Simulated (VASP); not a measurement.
Consider the following.

```yaml
crystal:
  lattice:
    - [0.00000, 2.87431, 2.87431]
    - [2.87431, 0.00000, 2.87431]
    - [2.87431, 2.87431, 0.00000]
  atoms:
    - { symbol: Ge, position: [0.02609, 0.97391, 0.02609] }
    - { symbol: Ge, position: [0.25000, 0.25000, 0.25000] }
```

Level of theory: PBE GGA, VASP's PBE PAW potentials (set 64) (plane waves; VASP 6.6.1). Numerical set-up: 480 eV cut-off, 10×10×10 Γ-centred mesh, first-order Methfessel-Paxton smearing of 0.10 eV, potentials Ge_d.

Q: What does the run give for the energy per atom (σ→0), largest force, band gap (on the k-mesh) with the smallest direct gap where there is one?

A: 
* **band gap (on the k-mesh)**: none (metal, semimetal or under 0.01 eV)
* **energy per atom (σ→0)**: -4.461 eV/atom
* **largest force**: 1.483 eV/Å

Total energies compare only between runs with the same potentials, cut-off and functional.

The compound is Ge in the diamond structure. This cell was strained or had an atom moved on purpose.
